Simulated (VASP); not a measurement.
ZrSe$_{2}$ (1T layered) relaxed at rising pressure, in one space group throughout; other phases were not tried. The pressures are those reached. Level of theory: LDA (Ceperley-Alder, Perdew-Zunger), VASP's LDA PAW potentials (set 64) (plane waves; VASP).

| P (GPa) | V (Å³/atom) | k-mesh |
|---|---|---|
| 0.05 | 23.427 | 10×10×5 |
| 5.02 | 21.322 | 10×10×6 |
| 10.02 | 20.048 | 10×10×6 |
| 19.98 | 18.286 | 10×10×6 |
| 30.07 | 17.041 | 11×11×6 |

A change of mesh leaves a small step in the series.

Fit an equation of state and predict the volume at 45.00 GPa.

Least squares on the third-order Birch-Murnaghan form, P = (3B0/2)(y⁷ − y⁵)[1 + (3/4)(B′ − 4)(y² − 1)] with y = (V0/V)^(1/3), gives V0 = 23.401 Å³/atom, B0 = 45 GPa and B′ = 4.7, and so 15.777 Å³/atom. The run gave 15.709 Å³/atom, -0.4 % from the fit.

Pressures at which the relaxation failed are left out.

The compound is ZrSe2 in the 1T layered structure.
